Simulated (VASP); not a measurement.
Cs2LiP: density of states with HSE03+D4

The system is Cs2LiP.

```
Cs Li P
1.0
     2.95692    1.70718    5.25426
    -2.95692    1.70718    5.25426
     0.00000   -3.41435    5.25426
Cs Li P
2 1 1
Direct
  0.91966 0.91966 0.91966
  0.47622 0.47622 0.47622
  0.14678 0.14678 0.14678
  0.30855 0.30855 0.30855
```

The cell was built by a generator and needn't be a form met in nature.

```yaml
Program: VASP 6.6.1
Task: density of states
Functional: HSE03
Dispersion: D4
Potentials_or_basis: VASP PAW PBE potentials, release 64 (Cs_sv, Li_sv, P)
Cutoff: 520 eV
k_mesh: 4 × 4 × 4
Occupations: tetrahedron
Spin: no spin polarisation
Grid_for_exact_exchange_PRECFOCK: Fast
Further_INCAR_settings: ALGO = Normal; EDIFF = 1e-07; NBANDS = 21
```

The largest force is 3.940 eV/Å, the band gap on the k mesh is 0.42 eV, indirect (least direct gap 0.69 eV) and the valence electrons inside the program's atomic spheres are Cs 6.91, 6.98; Li 2.07; P 2.49. The dispersion energy per atom is -0.094 eV.

Forces on the atoms (eV/Å):
```
Cs   0.000  0.000  0.089
Cs   0.000  0.000  3.475
Li   0.000  0.000  0.377
P    0.000  0.000 -3.940
```

Levels at points of the mesh, in eV from the valence-band top:
```
           k point  band 10  band 11  band 12  band 13  band 14  band 15  band 16  band 17
(0.00, 0.00, 0.00)    -7.81    -0.50    -0.50    -0.27     0.42     1.95     1.95     4.70
(0.50, 0.00, 0.00)    -7.22    -0.70    -0.15    -0.10     1.59     2.72     2.89     3.93
(0.50, 0.50, 0.00)    -7.37    -0.67    -0.37     0.00     1.35     2.47     3.79     3.90
(0.50, 0.50, 0.50)    -7.29    -0.72    -0.06    -0.06     1.41     2.66     2.66     4.09
```

States per cell in windows of 1 eV (zero at the valence-band top; states under -8 eV left out):
| from (eV) | total | P4_p | Cs2_d | Cs1_d | Cs2_p | P4_s | Cs1_p |
| --- | --- | --- | --- | --- | --- | --- | --- |
| -8.0 | 1.95 | 0.02 | 0.01 | 0.00 | 0.43 | 0.68 | 0.14 |
| -7.0 | 0.00 | 0.00 | 0.00 | 0.00 | 0.00 | 0.00 | 0.00 |
| -6.0 | 0.00 | 0.00 | 0.00 | 0.00 | 0.00 | 0.00 | 0.00 |
| -5.0 | 0.00 | 0.00 | 0.00 | 0.00 | 0.00 | 0.00 | 0.00 |
| -4.0 | 0.00 | 0.00 | 0.00 | 0.00 | 0.00 | 0.00 | 0.00 |
| -3.0 | 0.00 | 0.00 | 0.00 | 0.00 | 0.00 | 0.00 | 0.00 |
| -2.0 | 0.00 | 0.00 | 0.00 | 0.00 | 0.00 | 0.00 | 0.00 |
| -1.0 | 5.84 | 1.34 | 0.13 | 0.06 | 0.14 | 0.02 | 0.09 |
| 0.0 | 0.08 | 0.01 | 0.00 | 0.00 | 0.00 | 0.00 | 0.00 |
| 1.0 | 1.84 | 0.14 | 0.07 | 0.04 | 0.02 | 0.01 | 0.03 |
| 2.0 | 3.08 | 0.07 | 0.16 | 0.11 | 0.05 | 0.00 | 0.04 |
| 3.0 | 1.61 | 0.04 | 0.09 | 0.08 | 0.03 | 0.00 | 0.02 |
| 4.0 | 4.28 | 0.09 | 0.41 | 0.33 | 0.06 | 0.04 | 0.03 |
| 5.0 | 4.48 | 0.14 | 0.42 | 0.41 | 0.08 | 0.02 | 0.06 |
| 6.0 | 0.43 | 0.01 | 0.03 | 0.04 | 0.01 | 0.00 | 0.01 |
| 7.0 | 0.00 | 0.00 | 0.00 | 0.00 | 0.00 | 0.00 | 0.00 |

It took 36 min on 1 thread of AMD EPYC 9R45 96-Core Processor (Zen 5), with other jobs on the host, peak memory 0.44 GiB.

Caveat: the PAW data sets were made with another functional, which shifts forces and pressure a little; spin-orbit coupling is left out, which moves the levels of the heavy elements. A k mesh can miss the band edges.
